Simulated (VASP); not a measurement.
BPd, 8 atoms in the cell. The typed cell holds 8 atoms: a = 2.870 Å, b = 5.102 Å, c = 6.087 Å, α = 90.11°, β = 90.14°, γ = 90.08°. The cell was built by a generator and needn't be a form met in nature. The cell isn't the ideal one: the structure that the rattled cell fell into.

* Program: VASP 6.6.1
* Task: relaxation of cell and atoms
* Functional: PBE
* Potentials or basis: VASP PAW PBE potentials, release 64 (B, Pd)
* Cutoff: 600 eV
* k mesh: 6 × 4 × 4
* Occupations: gaussian, width 0.1 eV
* Spin: no spin polarisation
* Dipole correction: no
* Further INCAR settings: ALGO = Fast; EDIFF = 1e-06; IBRION = 2; EDIFFG = -0.04; NSW = 90; ISIF = 3

Potentials or basis: VASP PAW PBE potentials, release 64 (B, Pd).

Command:

```bash
$ cat potpaw_PBE.64/B/POTCAR potpaw_PBE.64/Pd/POTCAR > POTCAR
$ mpirun -np 1 vasp_std > vasp.out
```

Hardware: 1 thread of Intel(R) Xeon(R) 6975P-C (Granite Rapids), on a shared host.

Problem. Estimate the wall time of this run.

Solution. It took 2.9 min on 1 thread of Intel(R) Xeon(R) 6975P-C (Granite Rapids), on a shared host, peak memory 0.31 GiB. Counts: scf iterations 38, k points 52, ion steps 4.
